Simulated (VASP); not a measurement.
Method: PBE GGA, VASP's PBE PAW potentials (set 64) (plane waves; VASP).

VASP input:

INCAR:
```
SYSTEM  =  AlGa31As32
PREC  =  Normal; ENCUT  =  400; LREAL  =  Auto
LASPH  =  .True.; ISYM  =  0; NELECT  =  255.0
EDIFF  =  1E-5; NELM  =  100; NELMIN  =  4
ALGO  =  Fast; LMAXMIX  =  4
ISMEAR  =  0; SIGMA  =  0.05
GGA  =  PE
ISPIN  =  2; MAGMOM  =  64*0.0156; NUPDOWN  =  1
IBRION  =  2; NSW  =  60; ISIF  =  2
EDIFFG  =  -0.03
LWAVE  =  .True.; LCHARG  =  .False.; LORBIT  =  10
```

### KPOINTS
```
Automatic
0
G
 1 1 1
```

File POSCAR:
```
AlGa31As32
1.0
 11.5222104216   0.0000000000   0.0000000000
  0.0000000000  11.5222104216   0.0000000000
  0.0000000000   0.0000000000  11.5222104216
Ga As Al
31 32 1
Direct
  0.5000000000   0.0000000000   0.0000000000
  0.7500000000   0.2500000000   0.0000000000
  0.7500000000   0.0000000000   0.2500000000
  0.0000000000   0.0000000000   0.0000000000
  0.2500000000   0.2500000000   0.0000000000
  0.5000000000   0.5000000000   0.0000000000
  0.7500000000   0.7500000000   0.0000000000
  0.2500000000   0.0000000000   0.2500000000
  0.5000000000   0.2500000000   0.2500000000
  0.7500000000   0.5000000000   0.2500000000
  0.5000000000   0.0000000000   0.5000000000
  0.7500000000   0.2500000000   0.5000000000
  0.7500000000   0.0000000000   0.7500000000
  0.0000000000   0.5000000000   0.0000000000
  0.2500000000   0.7500000000   0.0000000000
  0.0000000000   0.2500000000   0.2500000000
  0.2500000000   0.5000000000   0.2500000000
  0.5000000000   0.7500000000   0.2500000000
  0.0000000000   0.0000000000   0.5000000000
  0.2500000000   0.2500000000   0.5000000000
  0.7500000000   0.7500000000   0.5000000000
  0.2500000000   0.0000000000   0.7500000000
  0.5000000000   0.2500000000   0.7500000000
  0.7500000000   0.5000000000   0.7500000000
  0.0000000000   0.7500000000   0.2500000000
  0.0000000000   0.5000000000   0.5000000000
  0.2500000000   0.7500000000   0.5000000000
  0.0000000000   0.2500000000   0.7500000000
  0.2500000000   0.5000000000   0.7500000000
  0.5000000000   0.7500000000   0.7500000000
  0.0000000000   0.7500000000   0.7500000000
  0.6250000000   0.1250000000   0.1250000000
  0.8750000000   0.3750000000   0.1250000000
  0.8750000000   0.1250000000   0.3750000000
  0.1250000000   0.1250000000   0.1250000000
  0.3750000000   0.3750000000   0.1250000000
  0.6250000000   0.6250000000   0.1250000000
  0.8750000000   0.8750000000   0.1250000000
  0.3750000000   0.1250000000   0.3750000000
  0.6254130000   0.3791350000   0.3785160000
  0.8750000000   0.6250000000   0.3750000000
  0.6250000000   0.1250000000   0.6250000000
  0.8750000000   0.3750000000   0.6250000000
  0.8750000000   0.1250000000   0.8750000000
  0.1250000000   0.6250000000   0.1250000000
  0.3750000000   0.8750000000   0.1250000000
  0.1250000000   0.3750000000   0.3750000000
  0.3759360000   0.6266890000   0.3753570000
  0.6250000000   0.8750000000   0.3750000000
  0.1250000000   0.1250000000   0.6250000000
  0.3760740000   0.3791450000   0.6264650000
  0.6228940000   0.6213760000   0.6265390000
  0.8750000000   0.8750000000   0.6250000000
  0.3750000000   0.1250000000   0.8750000000
  0.6250000000   0.3750000000   0.8750000000
  0.8750000000   0.6250000000   0.8750000000
  0.1250000000   0.8750000000   0.3750000000
  0.1250000000   0.6250000000   0.6250000000
  0.3750000000   0.8750000000   0.6250000000
  0.1250000000   0.3750000000   0.8750000000
  0.3750000000   0.6250000000   0.8750000000
  0.6250000000   0.8750000000   0.8750000000
  0.1250000000   0.8750000000   0.8750000000
  0.4995300000   0.4975620000   0.5034130000
```

POTCAR, in this order: Ga As Al (PBE.64 set). Program: vasp_gam.

The resulting files:

**OSZICAR**
```
       N       E                     dE             d eps       ncg     rms          rms(c)
DAV:   1     0.152773084343E+04    0.15277E+04   -0.92016E+04   640   0.112E+03
DAV:   2    -0.685979609308E+02   -0.15963E+04   -0.15157E+04   808   0.201E+02
DAV:   3    -0.261738751148E+03   -0.19314E+03   -0.18888E+03   760   0.719E+01
DAV:   4    -0.267838991995E+03   -0.61002E+01   -0.60525E+01   736   0.135E+01
DAV:   5    -0.267994257993E+03   -0.15527E+00   -0.15488E+00   808   0.209E+00    0.205E+01
RMM:   6    -0.263375218178E+03    0.46190E+01   -0.70063E+00   640   0.368E+00    0.120E+01
RMM:   7    -0.262675288260E+03    0.69993E+00   -0.10492E+01   640   0.438E+00    0.276E+00
RMM:   8    -0.262594071980E+03    0.81216E-01   -0.17726E+00   640   0.232E+00    0.102E+00
RMM:   9    -0.262557277737E+03    0.36794E-01   -0.11295E-01   647   0.669E-01    0.426E-01
RMM:  10    -0.262557475795E+03   -0.19806E-03   -0.58769E-02   648   0.348E-01    0.231E-01
RMM:  11    -0.262559249713E+03   -0.17739E-02   -0.89404E-03   641   0.200E-01    0.478E-02
RMM:  12    -0.262559452159E+03   -0.20245E-03   -0.10768E-03   645   0.646E-02    0.243E-02
RMM:  13    -0.262559491594E+03   -0.39434E-04   -0.21578E-04   683   0.254E-02    0.171E-02
RMM:  14    -0.262559509089E+03   -0.17495E-04   -0.99277E-05   607   0.188E-02    0.366E-03
RMM:  15    -0.262559512673E+03   -0.35841E-05   -0.23315E-05   413   0.796E-03
   1 F= -.26255951E+03 E0= -.26254015E+03  d E =-.262560E+03  mag=     1.0000
       N       E                     dE             d eps       ncg     rms          rms(c)
DAV:   1    -0.262597610630E+03   -0.38102E-01   -0.14300E+00   720   0.211E+00    0.384E-01
RMM:   2    -0.262605183159E+03   -0.75725E-02   -0.88546E-02   640   0.514E-01    0.128E-01
RMM:   3    -0.262606152811E+03   -0.96965E-03   -0.12643E-02   655   0.204E-01    0.759E-02
RMM:   4    -0.262606219765E+03   -0.66954E-04   -0.23969E-03   654   0.867E-02    0.319E-02
RMM:   5    -0.262606276923E+03   -0.57158E-04   -0.58413E-04   707   0.408E-02    0.196E-02
RMM:   6    -0.262606283835E+03   -0.69120E-05   -0.88239E-05   545   0.175E-02
   2 F= -.26260628E+03 E0= -.26258673E+03  d E =-.467712E-01  mag=     1.0000
       N       E                     dE             d eps       ncg     rms          rms(c)
DAV:   1    -0.262609765976E+03   -0.34891E-02   -0.32857E-01   704   0.101E+00    0.188E-01
RMM:   2    -0.262611509635E+03   -0.17437E-02   -0.20568E-02   640   0.252E-01    0.621E-02
RMM:   3    -0.262611733216E+03   -0.22358E-03   -0.29231E-03   647   0.100E-01    0.354E-02
RMM:   4    -0.262611753693E+03   -0.20477E-04   -0.56504E-04   652   0.428E-02    0.164E-02
RMM:   5    -0.262611766535E+03   -0.12842E-04   -0.13359E-04   612   0.204E-02    0.103E-02
RMM:   6    -0.262611768077E+03   -0.15422E-05   -0.19938E-05   418   0.875E-03
   3 F= -.26261177E+03 E0= -.26259214E+03  d E =-.522554E-01  mag=     1.0000
       N       E                     dE             d eps       ncg     rms          rms(c)
DAV:   1    -0.262613596786E+03   -0.18303E-02   -0.86331E-02   696   0.543E-01    0.105E-01
RMM:   2    -0.262614102598E+03   -0.50581E-03   -0.59483E-03   640   0.137E-01    0.343E-02
RMM:   3    -0.262614174670E+03   -0.72073E-04   -0.88403E-04   649   0.550E-02    0.205E-02
RMM:   4    -0.262614178515E+03   -0.38447E-05   -0.15045E-04   648   0.228E-02    0.950E-03
RMM:   5    -0.262614181379E+03   -0.28638E-05   -0.33800E-05   450   0.108E-02
   4 F= -.26261418E+03 E0= -.26259445E+03  d E =-.241330E-02  mag=     1.0000
       N       E                     dE             d eps       ncg     rms          rms(c)
DAV:   1    -0.262614347181E+03   -0.16867E-03   -0.21592E-02   720   0.271E-01    0.525E-02
RMM:   2    -0.262614478671E+03   -0.13149E-03   -0.15188E-03   640   0.696E-02    0.176E-02
RMM:   3    -0.262614498781E+03   -0.20110E-04   -0.23355E-04   646   0.281E-02    0.109E-02
RMM:   4    -0.262614499987E+03   -0.12059E-05   -0.39050E-05   476   0.117E-02
   5 F= -.26261450E+03 E0= -.26259475E+03  d E =-.273191E-02  mag=     1.0000
       N       E                     dE             d eps       ncg     rms          rms(c)
DAV:   1    -0.262615083829E+03   -0.58505E-03   -0.12920E-02   672   0.213E-01    0.459E-02
RMM:   2    -0.262615155933E+03   -0.72104E-04   -0.83849E-04   640   0.543E-02    0.181E-02
RMM:   3    -0.262615166624E+03   -0.10691E-04   -0.14142E-04   660   0.221E-02    0.102E-02
RMM:   4    -0.262615166695E+03   -0.70384E-07   -0.17966E-05   398   0.887E-03
   6 F= -.26261517E+03 E0= -.26259542E+03  d E =-.666708E-03  mag=     1.0000
       N       E                     dE             d eps       ncg     rms          rms(c)
DAV:   1    -0.262615346630E+03   -0.18001E-03   -0.15384E-02   704   0.236E-01    0.506E-02
RMM:   2    -0.262615435255E+03   -0.88625E-04   -0.10316E-03   641   0.601E-02    0.201E-02
RMM:   3    -0.262615449099E+03   -0.13844E-04   -0.17622E-04   678   0.246E-02    0.115E-02
RMM:   4    -0.262615449398E+03   -0.29906E-06   -0.22732E-05   412   0.990E-03
   7 F= -.26261545E+03 E0= -.26259575E+03  d E =-.949411E-03  mag=     1.0000
```

### OUTCAR
```
------------------------ aborting loop because EDIFF is reached ----------------------------------------
  FORCE on cell =-STRESS in cart. coord.  units (eV):
  Direction    XX          YY          ZZ          XY          YZ          ZX
  --------------------------------------------------------------------------------------
  Total       -6.4132576     -6.4139016     -6.4198057      0.2509083      0.0088911      0.1057218
  in kB       -6.7171007     -6.7177753     -6.7239591      0.2627956      0.0093123      0.1107307
  external PRESSURE =      -6.7196117 kB  Pullay stress =       0.0000000 kB
  volume of cell :     1529.70
      direct lattice vectors                 reciprocal lattice vectors
    11.522210422  0.000000000  0.000000000     0.086788903  0.000000000  0.000000000
     0.000000000 11.522210422  0.000000000     0.000000000  0.086788903  0.000000000
     0.000000000  0.000000000 11.522210422     0.000000000  0.000000000  0.086788903
  FREE ENERGIE OF THE ION-ELECTRON SYSTEM (eV)
  ---------------------------------------------------
  free  energy   TOTEN  =      -262.6154493984 eV

  energy  without entropy=     -262.5760453552  energy(sigma->0) =     -262.59574738

 total charge

# of ion       s       p       d       tot
------------------------------------------
    1        1.060   1.132   0.124   2.316
    2        1.059   1.133   0.124   2.315
    3        1.059   1.132   0.124   2.315
    4        1.059   1.133   0.124   2.316
    5        1.059   1.132   0.124   2.315
    6        1.059   1.133   0.124   2.316
    7        1.059   1.133   0.124   2.316
    8        1.059   1.132   0.124   2.314
    9        1.058   1.132   0.124   2.314
   10        1.058   1.131   0.124   2.314
   11        1.059   1.132   0.124   2.315
   12        1.058   1.132   0.124   2.314
   13        1.059   1.133   0.124   2.315
   14        1.060   1.133   0.125   2.318
   15        1.059   1.133   0.124   2.316
   16        1.059   1.132   0.124   2.315
   17        1.058   1.132   0.124   2.314
   18        1.058   1.132   0.124   2.314
   19        1.060   1.131   0.124   2.316
   20        1.058   1.131   0.124   2.313
   21        1.058   1.132   0.124   2.314
   22        1.059   1.133   0.124   2.316
   23        1.058   1.132   0.124   2.314
   24        1.058   1.132   0.124   2.314
   25        1.059   1.132   0.124   2.315
   26        1.059   1.133   0.124   2.316
   27        1.058   1.132   0.124   2.315
   28        1.059   1.133   0.124   2.316
   29        1.058   1.132   0.124   2.314
   30        1.058   1.132   0.124   2.314
   31        1.059   1.133   0.124   2.316
   32        1.199   1.584   0.024   2.807
   33        1.199   1.584   0.024   2.807
   34        1.199   1.584   0.024   2.806
   35        1.199   1.584   0.024   2.807
   36        1.199   1.584   0.024   2.806
   37        1.199   1.584   0.024   2.806
   38        1.199   1.584   0.024   2.807
   39        1.199   1.584   0.024   2.806
   40        1.194   1.607   0.023   2.824
   41        1.199   1.584   0.024   2.806
   42        1.199   1.584   0.024   2.806
   43        1.199   1.584   0.024   2.807
   44        1.199   1.584   0.024   2.807
   45        1.199   1.584   0.024   2.807
   46        1.199   1.584   0.024   2.807
   47        1.199   1.584   0.024   2.806
   48        1.194   1.607   0.023   2.824
   49        1.199   1.584   0.024   2.806
   50        1.199   1.584   0.024   2.807
   51        1.194   1.606   0.023   2.823
   52        1.194   1.607   0.023   2.824
   53        1.199   1.584   0.024   2.807
   54        1.199   1.584   0.024   2.807
   55        1.199   1.584   0.024   2.807
   56        1.199   1.584   0.024   2.807
   57        1.199   1.584   0.024   2.807
   58        1.199   1.584   0.024   2.806
   59        1.199   1.584   0.024   2.806
   60        1.199   1.584   0.024   2.807
   61        1.199   1.584   0.024   2.807
   62        1.199   1.584   0.024   2.807
   63        1.199   1.584   0.024   2.807
   64        0.394   0.361   0.000   0.755
--------------------------------------------------
tot         71.560  86.234   4.604 162.398

 magnetization (x)

# of ion       s       p       d       tot
------------------------------------------
    1       -0.001   0.002   0.002   0.004
    2       -0.001   0.003   0.002   0.005
    3       -0.001   0.003   0.002   0.005
    4       -0.001   0.003   0.002   0.005
    5       -0.001   0.003   0.002   0.005
    6       -0.001   0.003   0.002   0.005
    7       -0.001   0.003   0.002   0.005
    8       -0.001   0.003   0.002   0.005
    9       -0.001   0.003   0.002   0.004
   10       -0.001   0.003   0.002   0.004
   11       -0.001   0.003   0.002   0.005
   12       -0.001   0.003   0.002   0.004
   13       -0.001   0.003   0.002   0.005
   14       -0.001   0.002   0.002   0.004
   15       -0.001   0.003   0.002   0.005
   16       -0.001   0.003   0.002   0.005
   17       -0.001   0.003   0.002   0.004
...
```
(Selected blocks of OUTCAR.)

**CONTCAR**
```
AlGa31As32
   1.00000000000000
    11.5222104216000005    0.0000000000000000    0.0000000000000000
     0.0000000000000000   11.5222104216000005    0.0000000000000000
     0.0000000000000000    0.0000000000000000   11.5222104216000005
  Ga              As              Al
    31    32     1
Direct
     0.5000249148927578    0.0001372115854896    0.0001706448199769
     0.7500075460757926    0.2498471092390313    0.0003053410320898
     0.7499765369764959    0.0000251140955565    0.2500720725025788
     0.9999809324028033    0.9999860990358326    0.0000154448073599
     0.2501611650929957    0.2500671985467247    0.0001746229961784
     0.4999194595628502    0.4999080108349592    0.0001829826053415
     0.7499829250491257    0.7500289286297720    0.9999967456022497
     0.2501411870411994    0.0001884953418482    0.2501550687862378
     0.5006265617418171    0.2507009533905116    0.2507473589905862
     0.7499994747361950    0.5001255521060466    0.2503009871868132
     0.4999357600474389    0.0000615023727154    0.4999479445378919
     0.7499005978470684    0.2502349835907207    0.4999808813161009
     0.7499907576596299    0.9999832208245734    0.7499598251850327
     0.9999374174874144    0.5000222225326107    0.0002469678899266
     0.2498795213172254    0.7501120690480111    0.0002813724646423
     0.0000485547001775    0.2501095695307284    0.2501061376566589
     0.2504320364800138    0.5005157132018307    0.2504332492240107
     0.4999705833678995    0.7500412050100415    0.2501857264524798
     0.9998911518424903    0.0000086787813577    0.5000783626348343
     0.2503291578256588    0.2504209592498302    0.5005578746245403
     0.7494368709163984    0.7494241429655282    0.5006711927829099
     0.2499886432037949    0.0000565572366987    0.7499978642289590
     0.4999030823703399    0.2500690460674153    0.7501225468135390
     0.7502384708035488    0.4997813743615193    0.7504295420049607
     0.0000431986564162    0.7500570813451294    0.2500522059944040
     0.0000357010237977    0.4999534874827655    0.4999224645815888
     0.2501518918888718    0.7500351483352884    0.4998403498513266
     0.0001438294100366    0.2499106110534417    0.7500022091732688
     0.2494218663485067    0.5005156445279261    0.7506816157627930
     0.5000884543771261    0.7500202197850819    0.7501746383120617
     0.9998738967954933    0.7501488235639761    0.7499576841815936
     0.6248128393763530    0.1251651328211576    0.1252845260527812
     0.8749378444373422    0.3750595118958121    0.1250910872617221
     0.8749616508278353    0.1250656905619698    0.3750806103522714
     0.1249977080475572    0.1249919709431337    0.1249756371069819
     0.3751366374656084    0.3749858139407846    0.1253186429471422
     0.6249939911239915    0.6249902969876928    0.1249838701793643
     0.8749806181545731    0.8749814522674044    0.1249702093829347
     0.3751011757961086    0.1253652199036042    0.3750497481341926
     0.6246293837921570    0.3760410882457524    0.3759936385958735
     0.8749049813594469    0.6251295904455068    0.3752005166366254
     0.6249798789918662    0.1250635372083587    0.6250016110521404
     0.8750990900120810    0.3749156487134195    0.6250232439130633
     0.8750082371186954    0.1249781964074967    0.8749716857236906
     0.1250454322436160    0.6248611803430540    0.1251082620504846
     0.3750528917982383    0.8750560935955005    0.1250412338399281
     0.1252427882394269    0.3750191870877690    0.3750274410939253
     0.3755439367815801    0.6248359813845373    0.3755344162910915
     0.6251177657150097    0.8748315504906655    0.3751613319917136
     0.1250772485885144    0.1250293934968386    0.6248879876862349
     0.3751037784232574    0.3757557966620061    0.6253067500540025
     0.6244997690401134    0.6242424395638043    0.6251928849780670
     0.8747962985571298    0.8748694579934471    0.6248337353869915
     0.3750502442916714    0.1249884463247751    0.8749992181368491
     0.6249739513370868    0.3748525030623210    0.8751422876357137
     0.8751147420895473    0.6249218851305011    0.8750821814264652
     0.1250147231780669    0.8750784308744960    0.3750596454470626
     0.1248871450756554    0.6251503052117749    0.6249018865517618
     0.3750074665651207    0.8749503015516341    0.6250352981062510
     0.1248364160255262    0.3749618417706579    0.8752107063096838
     0.3750121943600742    0.6251201239913696    0.8752218938329300
     0.6249132443930652    0.8750781508507673    0.8750472346306787
     0.1249934516657774    0.8749896091019916    0.8749635604214075
     0.4995573271865368    0.5000842374970306    0.5008350917870440
```

The cell is charged, with a uniform compensating background. The supercell is sampled at Γ alone, which is coarse: total energies, pressure and levels can be off, energies of defects by several tenths of an eV.

The cell is a supercell with a defect, built from GaAs (zinc blende): Al_Ga, charge +1. Al has as many valence electrons as Ga, so the missing electron leaves a hole in the valence band of the host, spread over all the As atoms, and not in a level localised at the defect.
